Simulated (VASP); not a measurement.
Calculation: PBEsol GGA, VASP's PBE PAW potentials (set 64) (plane waves; VASP).

A VASP calculation is set up with these files.

### KPOINTS
```
k-points along high-symmetry lines
8
Line-mode
Reciprocal
  0.000000   0.000000   0.000000 ! GAMMA
 -0.500000   0.500000   0.000000 ! Y

 -0.500000   0.500000   0.000000 ! Y
 -0.282639   0.717361   0.000000 ! C_0

  0.282639   0.282639   0.000000 ! SIGMA_0
  0.000000   0.000000   0.000000 ! GAMMA

  0.000000   0.000000   0.000000 ! GAMMA
  0.000000   0.000000   0.500000 ! Z

  0.000000   0.000000   0.500000 ! Z
  0.282639   0.282639   0.500000 ! A_0

 -0.282639   0.717361   0.500000 ! E_0
 -0.500000   0.500000   0.500000 ! T

 -0.500000   0.500000   0.500000 ! T
 -0.500000   0.500000   0.000000 ! Y

  0.000000   0.000000   0.000000 ! GAMMA
  0.000000   0.500000   0.000000 ! S

  0.000000   0.500000   0.000000 ! S
  0.000000   0.500000   0.500000 ! R

  0.000000   0.500000   0.500000 ! R
  0.000000   0.000000   0.500000 ! Z

  0.000000   0.000000   0.500000 ! Z
 -0.500000   0.500000   0.500000 ! T
```

**POSCAR**
```
SnS
1
    2.0201381689    -5.6498014341    -0.0000000000
    2.0201381689     5.6498014341     0.0000000000
    0.0000000000    -0.0000000000     4.0361540364
Sn S
2 2
Direct
  0.8772113035   0.1227886965   0.2500000000
  0.1227886965   0.8772113035   0.7500000000
  0.6482136360   0.3517863640   0.2500000000
  0.3517863640   0.6482136360   0.7500000000
```

INCAR:
```
! general
SYSTEM  = SnS
PREC    = Accurate
ENCUT   = 400
LREAL   = .False.
LASPH   = .True.
ICHARG  = 11

! electronic loop
EDIFF   = 1E-7
NELM    = 100
ALGO    = Normal
LMAXMIX = 4

! smearing
ISMEAR  = 0
SIGMA   = 0.05

! functional
GGA     = PS

! output
LWAVE   = .False.
LCHARG  = .False.
LORBIT  = 11
```

POTCAR, in this order: Sn_d S (PBE.64 set). Program: vasp_std. Read from the step before: CHGCAR.

The resulting files:

OSZICAR:
```
       N       E                     dE             d eps       ncg     rms          rms(c)
DAV:   1     0.327994070763E+03    0.32799E+03   -0.17655E+04  4256   0.195E+03
DAV:   2     0.225974081653E+02   -0.30540E+03   -0.30167E+03  4424   0.478E+02
DAV:   3    -0.165497103484E+02   -0.39147E+02   -0.38410E+02  5368   0.157E+02
DAV:   4    -0.179380322469E+02   -0.13883E+01   -0.13868E+01  4696   0.330E+01
DAV:   5    -0.179863900195E+02   -0.48358E-01   -0.48350E-01  6160   0.596E+00
DAV:   6    -0.179875826274E+02   -0.11926E-02   -0.11926E-02  5552   0.794E-01
DAV:   7    -0.179876241808E+02   -0.41553E-04   -0.41552E-04  6272   0.121E-01
DAV:   8    -0.179876248359E+02   -0.65505E-06   -0.65528E-06  5624   0.145E-02
DAV:   9    -0.179876248706E+02   -0.34725E-07   -0.34750E-07  4080   0.242E-03
   1 F= -.17987625E+02 E0= -.17986831E+02  d E =-.158821E-02
```

### OUTCAR
```
 val. band max:        6.9535325706   @ k =   0.2826   0.2826   0.0000

 cond. band min:       6.9777242730   @ k =  -0.5000   0.5000   0.0000



 k-point     1 :       0.0000    0.0000    0.0000
  band No.  band energies     occupation
      1     -14.5631      2.00000
      2     -14.5576      2.00000
      3     -14.5333      2.00000
      4     -14.5326      2.00000
      5     -14.5301      2.00000
      6     -14.5279      2.00000
      7     -14.4940      2.00000
      8     -14.4840      2.00000
      9     -14.4801      2.00000
     10     -14.4360      2.00000
     11      -7.3718      2.00000
     12      -5.4086      2.00000
     13       0.7283      2.00000
     14       0.9031      2.00000
     15       1.9923      2.00000
     16       2.8121      2.00000
     17       3.1873      2.00000
     18       4.0575      2.00000
     19       4.6306      2.00000
     20       6.0574      2.00000
     21      10.1289      0.00000
     22      10.8132      0.00000
     23      10.9155      0.00000
     24      11.5522      0.00000

 k-point     2 :      -0.0714    0.0714    0.0000
  band No.  band energies     occupation
      1     -14.5626      2.00000
      2     -14.5583      2.00000
      3     -14.5343      2.00000
      4     -14.5319      2.00000
      5     -14.5292      2.00000
      6     -14.5274      2.00000
      7     -14.4941      2.00000
      8     -14.4870      2.00000
      9     -14.4771      2.00000
     10     -14.4367      2.00000
     11      -7.3601      2.00000
     12      -5.4309      2.00000
     13       0.4071      2.00000
     14       1.2956      2.00000
     15       1.9938      2.00000
     16       2.8263      2.00000
     17       3.1573      2.00000
     18       4.0943      2.00000
     19       4.6089      2.00000
     20       6.0581      2.00000
     21      10.0793      0.00000
     22      10.7534      0.00000
     23      10.9305      0.00000
     24      11.3910      0.00000

...
```

The density is held fixed in this step, so its total energy and stress have no physical meaning. Unless said otherwise, spin-orbit coupling is left out, though it shifts the bands of the heavy elements here.

The structure comes from a measured SnS entry (Cmcm) of the Crystallography Open Database, whose conditions weren't checked. It was relaxed first, which changed the volume by -7 %.
